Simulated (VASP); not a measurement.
Here is the system:

```
CELL_PARAMETERS angstrom
      0.00000     2.28407     2.28407
      2.23929     0.04479     2.23929
      2.23929     2.23929     0.04479
ATOMIC_POSITIONS crystal
  Ta 0.00000 0.00000 0.00000
  C  0.50000 0.50000 0.50000
```

Calculation: PBE GGA, VASP's PBE PAW potentials (set 64) (plane waves; VASP). Settings: 600 eV cut-off, 14×14×14 Γ-centred mesh, first-order Methfessel-Paxton smearing of 0.10 eV, potentials Ta_pv C.

### Question
Give the stress tensor in GPa (positive for a compressed cell).

### Answer

```
-0.54   0.00   0.00
 0.00   0.43  -6.55
 0.00  -6.55   0.43
```
The pressure is its mean diagonal, 0.11 GPa.

The compound is TaC in the rock salt structure. This cell was strained or had an atom moved on purpose. The electron count is odd and the run is not spin-polarised, which forces a metal.
